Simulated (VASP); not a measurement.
These are HSE06 screened hybrid, VASP's PBE PAW potentials (set 64) (plane waves; VASP 6.6.1) values and carry that method's errors.

VASP ran on this input.

### INCAR
```
HFSCREEN  =  0.2   ! 1/Angstrom
ISYM  =  0
PREC  =  Normal
ISMEAR  =  0   ! Gaussian
ENCUT  =  500   ! plane-wave cut-off (eV)
SIGMA  =  0.05   ! width (eV)
EDIFF  =  1E-5   ! SCF stop (eV)
LREAL  =  Auto   ! projection in real space or not
AEXX  =  0.25
LWAVE  =  F
PRECFOCK  =  Fast
LORBIT  =  11   ! lm-projected
LHFCALC  =  T
LASPH  =  T   ! aspherical one-centre terms
NELM  =  50
NELMIN  =  4
NEDOS  =  601   ! DOS grid
ALGO  =  Normal   ! blocked Davidson
LCHARG  =  F
SYSTEM  =  B32N32
GGA  =  PE   ! PBE
```

POSCAR:
```
B32N32
1
    8.1930185391    -0.0722584019     0.0379055520
   -0.0706328460     8.3213822446     0.1781657811
    0.0389893314     0.1792686239     8.2044503197
B N
32 32
Direct
  0.0017686302   0.9050747649   0.1913052088
  0.5738245457   0.3638904669   0.8529341791
  0.6114888282   0.7088753609   0.1233901945
  0.2313369371   0.8626877661   0.0016670480
  0.9606517190   0.9690144751   0.6420718754
  0.4704651861   0.9903665713   0.5004479643
  0.7180707294   0.5908706407   0.8749708673
  0.7232158188   0.9188874959   0.3473469084
  0.9122532275   0.4997991916   0.6511918684
  0.8344841494   0.1684162238   0.1672231071
  0.8761216778   0.3358493070   0.9133234422
  0.3431868400   0.4646284054   0.6707877947
  0.2893005931   0.2815761694   0.9240510913
  0.7832579932   0.7490799179   0.6168112226
  0.2833770753   0.2017167340   0.2455778477
  0.2184471155   0.7687815085   0.6983468485
  0.4304056602   0.8496730553   0.2491918308
  0.1701701547   0.5214715682   0.5024813137
  0.3095430282   0.2189364099   0.4973970216
  0.5860647871   0.1873378544   0.3416204029
  0.9921401323   0.1128257497   0.4146727009
  0.4460083490   0.5306788110   0.3603096097
  0.2005110246   0.6829982667   0.2410491749
  0.0782899550   0.2603345790   0.6852047289
  0.7030195170   0.8878344300   0.8499868261
  0.6559917741   0.4160189830   0.1432425999
  0.9299497347   0.6810675700   0.3965206069
  0.2726761611   0.0333954646   0.7574409774
  0.6288300043   0.4530987243   0.6186891983
  0.2053778758   0.9505832886   0.4495837309
  0.5617107640   0.1374481790   0.7182678252
  0.0925252537   0.1302474235   0.9989715991
  0.4938493608   0.5008113196   0.5282617930
  0.3147879090   0.7762448211   0.1330441212
  0.1694889193   0.1187343936   0.3752625764
  0.4176531172   0.2472927214   0.3471330802
  0.6272247230   0.0443561391   0.4387599777
  0.3940783748   0.0950012036   0.6260434459
  0.5700658746   0.5474529507   0.2069434735
  0.2425119802   0.6119552792   0.6559696040
  0.2183720536   0.3477133415   0.5804836798
  0.1169771273   0.8902411250   0.5924861890
  0.7505941692   0.5828916379   0.6937511429
  0.9291096716   0.2129766134   0.0257763260
  0.6013472639   0.8539462820   0.2183645001
  0.4000364418   0.3962695699   0.8468173463
  0.7149663477   0.4278043603   0.9635903976
  0.6808078670   0.7303291459   0.9553541335
  0.6971894589   0.2610622750   0.2210168452
  0.3660502394   0.8934285385   0.4085228818
  0.8870940826   0.0237705876   0.2770084758
  0.9648632802   0.3804002623   0.7666462940
  0.9860606175   0.5453468397   0.4977231336
  0.7910350202   0.7725542734   0.4442019627
  0.2678594746   0.5619664138   0.3455594317
  0.8371121323   0.8678164526   0.7248228788
  0.0329329899   0.7448644648   0.2627900668
  0.6109253681   0.0228925886   0.8321514818
  0.1741577506   0.1674839927   0.8251954198
  0.2414313653   0.2229537765   0.0816592808
  0.6381824587   0.2990375818   0.7046083356
  0.0891176095   0.9557465459   0.0503394971
  0.2792858127   0.8720616093   0.8305889428
  0.9605132923   0.1402588932   0.5819458010
```

KPOINTS:
```
Automatic mesh
0
Gamma
1 1 1
0 0 0
```

POTCAR, in this order: B N (PBE.64 set). Program: vasp_gam. Read from the step before: WAVECAR.

What VASP printed:

### OSZICAR
```
       N       E                     dE             d eps       ncg     rms          rms(c)
DAV:   1    -0.621860327621E+03   -0.62186E+03   -0.73877E+00   344   0.891E+00    0.270E+00
DAV:   2    -0.621901139689E+03   -0.40812E-01   -0.23474E-01   368   0.144E+00    0.179E+00
DAV:   3    -0.621867022346E+03    0.34117E-01   -0.59247E-02   376   0.717E-01    0.105E+00
DAV:   4    -0.621862473348E+03    0.45490E-02   -0.17197E-02   376   0.357E-01    0.633E-01
DAV:   5    -0.621860410766E+03    0.20626E-02   -0.25123E-03   376   0.154E-01    0.355E-01
DAV:   6    -0.621859807543E+03    0.60322E-03   -0.11167E-03   368   0.937E-02    0.185E-01
DAV:   7    -0.621859644552E+03    0.16299E-03   -0.17329E-04   376   0.415E-02    0.102E-01
DAV:   8    -0.621859593222E+03    0.51330E-04   -0.50833E-05   360   0.254E-02    0.576E-02
DAV:   9    -0.621859580412E+03    0.12810E-04   -0.19345E-05   232   0.158E-02    0.325E-02
DAV:  10    -0.621859578101E+03    0.23114E-05   -0.91272E-06   200   0.970E-03
   1 F= -.62185958E+03 E0= -.62185958E+03  d E =-.477884E-15
```

OUTCAR:
```
------------------------ aborting loop because EDIFF is reached ----------------------------------------
  volume of cell :      559.04
      direct lattice vectors                 reciprocal lattice vectors
     8.193018539 -0.072258402  0.037905552     0.122067179  0.001049031 -0.000603011
    -0.070632846  8.321382245  0.178165781     0.001072617  0.120237807 -0.002632314
     0.038989331  0.179268624  8.204450320    -0.000587258 -0.002615901  0.121945018
  FREE ENERGIE OF THE ION-ELECTRON SYSTEM (eV)
  ---------------------------------------------------
  free  energy   TOTEN  =      -621.8595781009 eV

  energy  without entropy=     -621.8595781009  energy(sigma->0) =     -621.85957810

  exchange ACFDT corr.  =         0.00000000  see jH, gK, PRB 81, 115126

 total charge

# of ion       s       p       d       tot
------------------------------------------
    1        0.738   1.367   0.000   2.105
    2        0.726   1.284   0.000   2.010
    3        0.714   1.259   0.000   1.973
    4        0.743   1.316   0.000   2.059
    5        0.724   1.262   0.000   1.987
    6        0.759   1.393   0.000   2.152
    7        0.744   1.359   0.000   2.103
    8        0.657   1.256   0.000   1.912
    9        0.749   1.369   0.000   2.118
   10        0.735   1.348   0.000   2.083
   11        0.729   1.318   0.000   2.047
   12        0.655   1.226   0.000   1.881
   13        0.735   1.323   0.000   2.058
   14        0.753   1.382   0.000   2.136
   15        0.737   1.354   0.000   2.091
   16        0.716   1.319   0.000   2.035
   17        0.733   1.362   0.000   2.094
   18        0.670   1.305   0.000   1.975
   19        0.681   1.270   0.000   1.951
   20        0.737   1.357   0.000   2.094
   21        0.717   1.260   0.000   1.977
   22        0.684   1.215   0.000   1.899
   23        0.742   1.380   0.000   2.122
   24        0.653   1.255   0.000   1.908
   25        0.714   1.327   0.000   2.042
   26        0.729   1.329   0.000   2.058
   27        0.742   1.395   0.000   2.137
   28        0.724   1.262   0.000   1.986
   29        0.734   1.344   0.000   2.078
   30        0.737   1.334   0.000   2.070
   31        0.720   1.309   0.000   2.029
   32        0.677   1.339   0.000   2.016
   33        1.230   2.738   0.000   3.968
   34        1.227   2.784   0.000   4.011
   35        1.232   2.737   0.000   3.969
   36        1.232   2.778   0.000   4.010
   37        1.232   2.780   0.000   4.012
   38        1.226   2.750   0.000   3.976
   39        1.215   2.698   0.000   3.913
   40        1.231   2.752   0.000   3.983
   41        1.221   2.753   0.000   3.974
   42        1.240   2.722   0.000   3.962
   43        1.228   2.773   0.000   4.001
   44        1.231   2.790   0.000   4.020
   45        1.228   2.761   0.000   3.989
   46        1.224   2.734   0.000   3.958
   47        1.223   2.743   0.000   3.967
   48        1.231   2.742   0.000   3.974
   49        1.229   2.792   0.000   4.021
   50        1.240   2.813   0.000   4.053
   51        1.214   2.695   0.000   3.909
   52        1.229   2.791   0.000   4.020
   53        1.228   2.777   0.000   4.005
   54        1.230   2.793   0.000   4.023
   55        1.225   2.763   0.000   3.988
   56        1.231   2.789   0.000   4.019
   57        1.229   2.766   0.000   3.995
   58        1.245   2.702   0.000   3.947
   59        1.226   2.758   0.000   3.984
   60        1.240   2.778   0.000   4.018
   61        1.239   2.790   0.000   4.029
   62        1.238   2.802   0.000   4.040
   63        1.227   2.787   0.000   4.013
   64        1.225   2.715   0.000   3.939
--------------------------------------------------
tot         62.356 130.525   0.000 192.881
```
(Selected blocks of OUTCAR.)
